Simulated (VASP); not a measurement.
Input:

```
CELL_PARAMETERS angstrom
     -2.05466     2.05466     2.05466
      2.05466    -2.05466     2.05466
      2.05466     2.05466    -2.05466
ATOMIC_POSITIONS crystal
  Sm 0.00000 0.00000 0.00000
```
Starting moments (μB, in the order of the record's atoms Sm): 5.0.

The numbers are results of PBE GGA, VASP's PBE PAW potentials (set 64) (plane waves; VASP 6.6.1), not measurements. Run with 300 eV cut-off, 15×15×15 Γ-centred mesh, Fermi-Dirac smearing of 0.10 eV, potentials Sm.

At this cut-off the stress carries a Pulay error, which pulls relaxed volumes low. Energy and stress use the plane-wave basis of the starting cell.

**Question.** The ions, cell shape and volume are relaxed. Give the cell that the relaxation ends in.

**Answer.** 
```
CELL_PARAMETERS angstrom
     -2.07553     2.07553     2.07553
      2.07553    -2.07553     2.07553
      2.07553     2.07553    -2.07553
ATOMIC_POSITIONS crystal
  Sm 0.00000 0.00000 0.00000
```
Space group Im-3m (229), at a tolerance of 0.03 Å. The cell ends with 6.33 μB, on the sites 5.64 μB.

**Question.** How do energy and volume change from the first to the last step?

**Answer.** The energy (σ→0) changes by -3.1 meV/atom and the volume by +3.1 %, in 8 ionic steps.

```
step  E(σ→0) (eV)  max force (eV/Å)  pressure (GPa)  volume (Å³)
----  -----------  ----------------  --------------  -----------
1         -9.2170             0.000            1.35        34.70
2         -9.2189             0.000           -0.49        36.19
3         -9.2201             0.000            0.20        35.77
4         -9.2199             0.000           -0.09        35.89
5         -9.2199             0.000           -0.13        35.85
6         -9.2200             0.000           -0.11        35.81
7         -9.2201             0.000            0.21        35.69
8         -9.2200             0.000           -0.02        35.76
```

The structure was generated: Sm was put into an ordered model structure, which need not be its known phase. This run relaxes it. The 4f electrons are in the valence, and plain PBE, here without a U or spin–orbit coupling, describes such localised shells poorly, so the volume and spin moment need not be those of real Sm. The one-atom cell allows only ferromagnetic order. Symmetry was kept, so distortions that lower it aren't found. The run is one of a series of settings (EDIFFG = -0.01, IBRION = 2, ISIF = 3, NSW = 50 against the base run), some of them coarse on purpose.
